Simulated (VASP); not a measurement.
# TmN (Fm-3m) in VASP: single point with PBEsol+U

Aim: the single point of TmN with PBEsol+U.

Everything below comes from runs of VASP 6.6.1. Logs are shortened: lines on timing, memory, paths and dates and some standing lists are left out, and cuts for length are marked.

### 1 The cell of the first run

Symmetry: Fm-3m, No. 225, cubic system. Conventional cell: a = 4.809 Å, b = 4.809 Å, c = 4.809 Å, α = 90.00°, β = 90.00°, γ = 90.00°. Tm (site symmetry m-3m) has 6 N at 2.40 Å within 3.2 Å. N (site symmetry m-3m) has 6 Tm at 2.40 Å within 3.2 Å.

### 2 Single point, PBEsol+U

Contents of INCAR:

```
SYSTEM = TmN
PREC = Accurate
ENCUT = 600
EDIFF = 1E-6
ISMEAR = 0
SIGMA = 0.05
LREAL = .FALSE.
LASPH = .TRUE.
NELM = 200
ALGO = Normal
ISIF = 2
LWAVE = .FALSE.
LCHARG = .FALSE.
LMAXMIX = 6
LDAU = .TRUE.
LDAUTYPE = 2
LDAUL = 3 -1
LDAUU = 1 0
LDAUJ = 0 0
LDAUPRINT = 1
GGA = PS
NBANDS = 21
GGA_COMPAT = .FALSE.
```

Contents of KPOINTS:

```
Automatic mesh
0
G
  7 7 7
  0 0 0
```

Contents of POSCAR:

```
TmN
1.0
    0.0000000000      2.4044996600      2.4044996600
    2.4044996600      0.0000000000      2.4044996600
    2.4044996600      2.4044996600      0.0000000000
Tm N
1 1
Direct
    0.5000000000      0.5000000000      0.5000000000
    0.0000000000      0.0000000000      0.0000000000
```

Potentials or basis: VASP PAW PBE potentials, release 64 (Tm, N).

Command:

```
$ cat potpaw_PBE.64/Tm/POTCAR potpaw_PBE.64/N/POTCAR > POTCAR
$ mpirun -np 1 vasp_std > vasp.out
```

OUTCAR:

```text
SYSTEM = TmN
   PREC = Accurate
   ENCUT = 600
   EDIFF = 1E-6
   ISMEAR = 0
   LREAL = .FALSE.
   LASPH = .TRUE.
   NELM = 200
   ISIF = 2
   GGA = PS

 ion  position               nearest neighbor table
   1  0.500  0.500  0.500-   2 2.40   2 2.40   2 2.40   2 2.40   2 2.40   2 2.40
   2  0.000  0.000  0.000-   1 2.40   1 2.40   1 2.40   1 2.40   1 2.40   1 2.40

  LATTYP: Found a face centered cubic cell.
 ALAT       =     4.8089993200

  Lattice vectors:

 A1 = (   0.0000000000,   2.4044996600,   2.4044996600)
 A2 = (   2.4044996600,   0.0000000000,   2.4044996600)
 A3 = (   2.4044996600,   2.4044996600,   0.0000000000)

Analysis of symmetry for initial positions (statically):
=====================================================================
 Subroutine PRICEL returns:
 Original cell was already a primitive cell.

 Routine SETGRP: Setting up the symmetry group for a
 face centered cubic supercell.

 Subroutine GETGRP returns: Found 48 space group operations
 (whereof 48 operations were pure point group operations)
 out of a pool of 48 trial point group operations.

The static configuration has the point symmetry O_h .

Analysis of symmetry for dynamics (positions and initial velocities):
=====================================================================
 Subroutine PRICEL returns:
 Original cell was already a primitive cell.

 Routine SETGRP: Setting up the symmetry group for a
 face centered cubic supercell.

 Subroutine GETGRP returns: Found 48 space group operations
 (whereof 48 operations were pure point group operations)
 out of a pool of 48 trial point group operations.

The dynamic configuration has the point symmetry O_h .

 Subroutine INISYM returns: Found 48 space group operations
 (whereof 48 operations are pure point group operations),
 and found     1 'primitive' translations

----------------------------------------------------------------------------------------

                                     Primitive cell

  volume of cell :      27.8038

  direct lattice vectors                    reciprocal lattice vectors
     0.000000000  2.404499660  2.404499660    -0.207943469  0.207943469  0.207943469
     2.404499660  0.000000000  2.404499660     0.207943469 -0.207943469  0.207943469
     2.404499660  2.404499660  0.000000000     0.207943469  0.207943469 -0.207943469

  length of vectors
     3.400476030  3.400476030  3.400476030     0.360168653  0.360168653  0.360168653

  position of ions in fractional coordinates (direct lattice)
     0.500000000  0.500000000  0.500000000
     0.000000000  0.000000000  0.000000000

  ion indices of the primitive-cell ions
   primitive index   ion index
                 1           1
                 2           2

----------------------------------------------------------------------------------------

 KPOINTS: Automatic mesh

Automatic generation of k-mesh.
 Grid dimensions read from file:
 generate k-points for:    7    7    7

 Generating k-lattice:

  Cartesian coordinates                     Fractional coordinates (reciprocal lattice)
    -0.029706210  0.029706210  0.029706210     0.142857143  0.000000000  0.000000000
     0.029706210 -0.029706210  0.029706210     0.000000000  0.142857143  0.000000000
     0.029706210  0.029706210 -0.029706210     0.000000000  0.000000000  0.142857143

  Length of vectors
     0.051452665  0.051452665  0.051452665

  Shift w.r.t. Gamma in fractional coordinates (k-lattice)
     0.000000000  0.000000000  0.000000000

 Subroutine IBZKPT returns following result:
 ===========================================

 Found     20 irreducible k-points:

 Following reciprocal coordinates:
            Coordinates               Weight
  0.000000  0.000000  0.000000      1.000000
  0.142857  0.000000  0.000000      8.000000
  0.285714  0.000000  0.000000      8.000000
  0.428571  0.000000  0.000000      8.000000
  0.142857  0.142857  0.000000      6.000000
  0.285714  0.142857  0.000000     24.000000
[... 12 lines left out ...]
 -0.428571  0.428571  0.142857     24.000000
 -0.285714  0.428571  0.142857     24.000000
   k-points           NKPTS =     20   k-points in BZ     NKDIM =     20   number of bands    NBANDS=     21
   number of dos      NEDOS =    301   number of ions     NIONS =      2
   total plane-waves  NPLWV =  21952
   dimension x,y,z NGX =    28 NGY =   28 NGZ =   28
   dimension x,y,z NGXF=    56 NGYF=   56 NGZF=   56
   ions per type =               1   1
   NGX,Y,Z   is equivalent  to a cutoff of  13.69, 13.69, 13.69 a.u.
   NGXF,Y,Z  is equivalent  to a cutoff of  27.38, 27.38, 27.38 a.u.
 SYSTEM =  TmN
   PREC   = accura    normal or accurate (medium, high low for compatibility)
   ISTART =      0    job   : 0-new  1-cont  2-samecut
   ICHARG =      2    charge: 1-file 2-atom 10-const
   ISPIN  =      1    spin polarized calculation?
   LNONCOLLINEAR =      F non collinear calculations
   LSORBIT =      F    spin-orbit coupling
   LASPH  =      T    aspherical Exc in radial PAW
   ENCUT  =  600.0 eV  44.10 Ry    6.64 a.u.   6.79  6.79  6.79*2*pi/ulx,y,z
   NELM   =    200;   NELMIN=  2; NELMDL= -5     # of ELM steps
   EDIFF  = 0.1E-05   stopping-criterion for ELM
   LREAL  =      F    real-space projection
   EDIFFG = 0.1E-04   stopping-criterion for IOM
   NSW    =      0    number of steps for IOM
   IBRION =     -1    ionic relax: 0-MD 1-quasi-New 2-CG
   NFREE  =      0    steps in history (QN), initial steepest desc. (CG)
   ISIF   =      2    stress and relaxation
   ISYM   =      2    0-nonsym 1-usesym 2-fastsym
   POTIM  = 0.5000    time-step for ionic-motion
   TEBEG  =    0.0;   TEEND  =   0.0 temperature during run
   PSTRESS=    0.0 pullay stress
   NELECT =      28.0000    total number of electrons
   NUPDOWN=      -1.0000    fix difference up-down
   EMIN   =  10.00;   EMAX   =-10.00  energy-range for DOS
   EFERMI =   0.00;   METHOD = LEGACY
   ISMEAR =     0;   SIGMA  =   0.05  broadening in eV -4-tet -1-fermi 0-gaus
   EFERMI_NEDOS =   21; number of points for ismear=-14 and -15
   IALGO  =     38    algorithm
   IMIX   =      4    mixing-type and parameters
     AMIX     =   0.40;   BMIX     =  1.00
     AMIX_MAG =   1.60;   BMIX_MAG =  1.00
  volume/ion in A,a.u.               =      13.90        93.81
  Fermi-wavevector in a.u.,A,eV,Ry     =   1.640940  3.100928 36.636206  2.692685
  Thomas-Fermi vector in A             =   2.731494
   LORBIT       =      0    0 simple, 1 ext, 2 COOP (PROOUT), +10 PAW based schemes
 LDA+U is selected, type is set to LDAUTYPE =  2
   angular momentum for each species LDAUL =     3   -1
   U (eV)           for each species LDAUU =   1.0  0.0
   J (eV)           for each species LDAUJ =   0.0  0.0
   GGA     = PS    functional components
   LHFCALC =     F    Hartree Fock is set to
   AEXX    =    0.0000 exact exchange contribution
   IVDW    =     0    specifies the selected vdW correction
   LEPSILON=     F    determine dielectric tensor
   LRPA    =     F    only Hartree local field effects (RPA)
 non-spin polarized calculation
 Gauss-broadening in eV      SIGMA  =   0.05
  energy-cutoff  :      600.00
  volume of cell :       27.80
 maximum number of plane-waves:       941
   NGX = 13   NGY = 13   NGZ = 13

atom =   1  type =  1  l = 3

 onsite density matrix

spin component  1

  0.8632 -0.0000 -0.0481 -0.0000 -0.0000  0.0000 -0.0000
 -0.0000  0.9393  0.0000 -0.0000  0.0000  0.0000  0.0000
 -0.0481  0.0000  0.8881  0.0000  0.0000 -0.0000 -0.0000
 -0.0000 -0.0000  0.0000  0.8259  0.0000 -0.0000  0.0000
 -0.0000  0.0000  0.0000  0.0000  0.8881  0.0000  0.0481
  0.0000  0.0000 -0.0000 -0.0000  0.0000  0.9253 -0.0000
 -0.0000  0.0000 -0.0000  0.0000  0.0481 -0.0000  0.8632

spin component  2

  0.8632 -0.0000 -0.0481 -0.0000 -0.0000  0.0000 -0.0000
 -0.0000  0.9393  0.0000 -0.0000  0.0000  0.0000  0.0000
 -0.0481  0.0000  0.8881  0.0000  0.0000 -0.0000 -0.0000
 -0.0000 -0.0000  0.0000  0.8259  0.0000 -0.0000  0.0000
 -0.0000  0.0000  0.0000  0.0000  0.8881  0.0000  0.0481
  0.0000  0.0000 -0.0000 -0.0000  0.0000  0.9253 -0.0000
 -0.0000  0.0000 -0.0000  0.0000  0.0481 -0.0000  0.8632

 occupancies and eigenvectors

  o =  0.8259  v =  0.0000 -0.0000  0.0000 -0.9964 -0.0518 -0.0000  0.0669  0.0000  0.0000  0.0000  0.0000  0.0000  0.0000  0.0000      0.0000  0.0000  0.0000  0.0000  0.0000  0.0000  0.0000  0.0000  0.0000  0.0000  0.0000  0.0000  0.0000  0.0000
  o =  0.8259  v =  0.0000  0.0000  0.0000  0.0000  0.0000  0.0000  0.0000  0.0000 -0.0000  0.0000 -0.9964 -0.0518 -0.0000  0.0669      0.0000  0.0000  0.0000  0.0000  0.0000  0.0000  0.0000  0.0000  0.0000  0.0000  0.0000  0.0000  0.0000  0.0000
  o =  0.8259  v =  0.0000  0.0000  0.0000  0.0000  0.0000  0.0000  0.0000 -0.7906  0.0000 -0.6124 -0.0000 -0.0000  0.0000 -0.0000      0.0000  0.0000  0.0000  0.0000  0.0000  0.0000  0.0000  0.0000  0.0000  0.0000  0.0000  0.0000  0.0000  0.0000
  o =  0.8259  v = -0.7906  0.0000 -0.6124 -0.0000 -0.0000  0.0000 -0.0000  0.0000  0.0000  0.0000  0.0000  0.0000  0.0000  0.0000      0.0000  0.0000  0.0000  0.0000  0.0000  0.0000  0.0000  0.0000  0.0000  0.0000  0.0000  0.0000  0.0000  0.0000
  o =  0.8259  v =  0.0000 -0.0000 -0.0000  0.0847 -0.6102 -0.0000  0.7877  0.0000  0.0000  0.0000  0.0000  0.0000  0.0000  0.0000      0.0000  0.0000  0.0000  0.0000  0.0000  0.0000  0.0000  0.0000  0.0000  0.0000  0.0000  0.0000  0.0000  0.0000
  o =  0.8259  v =  0.0000  0.0000  0.0000  0.0000  0.0000  0.0000  0.0000  0.0000 -0.0000 -0.0000  0.0847 -0.6102 -0.0000  0.7877      0.0000  0.0000  0.0000  0.0000  0.0000  0.0000  0.0000  0.0000  0.0000  0.0000  0.0000  0.0000  0.0000  0.0000
  o =  0.9253  v =  0.0000  0.0000  0.0000  0.0000  0.0000  0.0000  0.0000  0.6124  0.0000 -0.7906 -0.0000 -0.0000  0.0000 -0.0000      0.0000  0.0000  0.0000  0.0000  0.0000  0.0000  0.0000  0.0000  0.0000  0.0000  0.0000  0.0000  0.0000  0.0000
  o =  0.9253  v =  0.6124  0.0000 -0.7906 -0.0000 -0.0000  0.0000 -0.0000  0.0000  0.0000  0.0000  0.0000  0.0000  0.0000  0.0000      0.0000  0.0000  0.0000  0.0000  0.0000  0.0000  0.0000  0.0000  0.0000  0.0000  0.0000  0.0000  0.0000  0.0000
  o =  0.9253  v =  0.0000 -0.0000 -0.0000 -0.0000  0.7906 -0.0003  0.6124  0.0000  0.0000  0.0000  0.0000  0.0000  0.0000  0.0000      0.0000  0.0000  0.0000  0.0000  0.0000  0.0000  0.0000  0.0000  0.0000  0.0000  0.0000  0.0000  0.0000  0.0000
  o =  0.9253  v =  0.0000  0.0000  0.0000  0.0000  0.0000  0.0000  0.0000  0.0000 -0.0000 -0.0000 -0.0000  0.7906 -0.0003  0.6124      0.0000  0.0000  0.0000  0.0000  0.0000  0.0000  0.0000  0.0000  0.0000  0.0000  0.0000  0.0000  0.0000  0.0000
  o =  0.9253  v =  0.0000  0.0000  0.0000 -0.0000  0.0003  1.0000  0.0002  0.0000  0.0000  0.0000  0.0000  0.0000  0.0000  0.0000      0.0000  0.0000  0.0000  0.0000  0.0000  0.0000  0.0000  0.0000  0.0000  0.0000  0.0000  0.0000  0.0000  0.0000
  o =  0.9253  v =  0.0000  0.0000  0.0000  0.0000  0.0000  0.0000  0.0000  0.0000  0.0000  0.0000 -0.0000  0.0003  1.0000  0.0002      0.0000  0.0000  0.0000  0.0000  0.0000  0.0000  0.0000  0.0000  0.0000  0.0000  0.0000  0.0000  0.0000  0.0000
  o =  0.9393  v =  0.0000  0.0000  0.0000  0.0000  0.0000  0.0000  0.0000  0.0000  1.0000 -0.0000 -0.0000  0.0000 -0.0000  0.0000      0.0000  0.0000  0.0000  0.0000  0.0000  0.0000  0.0000  0.0000  0.0000  0.0000  0.0000  0.0000  0.0000  0.0000
  o =  0.9393  v =  0.0000  1.0000 -0.0000 -0.0000  0.0000 -0.0000  0.0000  0.0000  0.0000  0.0000  0.0000  0.0000  0.0000  0.0000      0.0000  0.0000  0.0000  0.0000  0.0000  0.0000  0.0000  0.0000  0.0000  0.0000  0.0000  0.0000  0.0000  0.0000

 number of electron      27.9999996 magnetization

 Free energy of the ion-electron system (eV)
  ---------------------------------------------------
  ext. energy  EPLUGINS =         0.00000000
  ---------------------------------------------------
  free energy    TOTEN  =       -14.88733806 eV

  energy without entropy =      -14.87587375  energy(sigma->0) =      -14.88160590

 E-fermi :   2.8033     XC(G=0): -12.3786

 val. band max:        2.7954707826   @ k =  -0.2857   0.1429   0.0000
 cond. band min:       2.8214086120   @ k =  -0.4286   0.2857   0.0000
 fundamental gap:      0.0259378294
 Fermi energy:         2.8033398102

 k-point     1 :       0.0000    0.0000    0.0000
  band No.  band energies     occupation
      1     -45.8739      2.00000
      2     -18.7299      2.00000
      3     -18.7299      2.00000
      4     -18.7299      2.00000
      5     -10.5854      2.00000
      6       1.4718      2.00000
[... 454 lines left out ...]
      5      -9.3347      2.00000
      6       0.1520      2.00000
[... 13 lines left out ...]
     20      13.2375      0.00000
     21      15.3027      0.00000

------------------------ aborting loop because EDIFF is reached ----------------------------------------

  FORCE on cell =-STRESS in cart. coord.  units (eV):
  Direction    XX          YY          ZZ          XY          YZ          ZX
  --------------------------------------------------------------------------------------
  -------------------------------------------------------------------------------------
  Total       -1.0329661     -1.0329661     -1.0329661      0.0000000      0.0000000      0.0000000
  in kB      -59.5240538    -59.5240538    -59.5240538      0.0000000      0.0000000      0.0000000
  external PRESSURE =     -59.5240538 kB  Pullay stress =       0.0000000 kB

 VOLUME and BASIS-vectors are now :
 -----------------------------------------------------------------------------
  energy-cutoff  :      600.00
  volume of cell :       27.80
      direct lattice vectors                 reciprocal lattice vectors
     0.000000000  2.404499660  2.404499660    -0.207943469  0.207943469  0.207943469
     2.404499660  0.000000000  2.404499660     0.207943469 -0.207943469  0.207943469
     2.404499660  2.404499660  0.000000000     0.207943469  0.207943469 -0.207943469

 POSITION                                       TOTAL-FORCE (eV/Angst)
 -----------------------------------------------------------------------------------
      2.40450      2.40450      2.40450        -0.000000     -0.000000      0.000000
      0.00000      0.00000      0.00000         0.000000      0.000000     -0.000000
 -----------------------------------------------------------------------------------
    total drift:                                0.000000      0.000000      0.000000

  FREE ENERGIE OF THE ION-ELECTRON SYSTEM (eV)
  ---------------------------------------------------
  free  energy   TOTEN  =       -14.8873380569 eV

  energy  without entropy=      -14.8758737454  energy(sigma->0) =      -14.88160590
```

Wall time 26 s (1 thread of Intel Xeon 8481C, shared host); peak memory 0.18 GiB.

What came out:

| Property | Result |
| --- | --- |
| Free energy | -14.8873 eV |
| Pressure | -6.0 GPa |
| Band gap on the k mesh | zero (bands 14 and 15 overlap by 1.20 eV) |

Eigenvalues of the final occupation matrices:
| site | spin | trace | eigenvalues |
| --- | --- | --- | --- |
| site 1 f | 1 | 6.19 | 0.83 0.83 0.83 0.93 0.93 0.93 0.94 |
| site 1 f | 2 | 6.19 | 0.83 0.83 0.83 0.93 0.93 0.93 0.94 |

Caveat: the cell stands under tension; the PAW data sets were made with another functional, which shifts forces and pressure a little; spin-orbit coupling is left out, which moves the levels of the heavy elements; the run has no spin polarisation; U without spin polarisation on a metal has little footing. Spin polarisation is off, so any magnetic state and its effect on volume and gap are missing.

The gap in the log of VASP goes by the Fermi energy; the results here count the filled bands.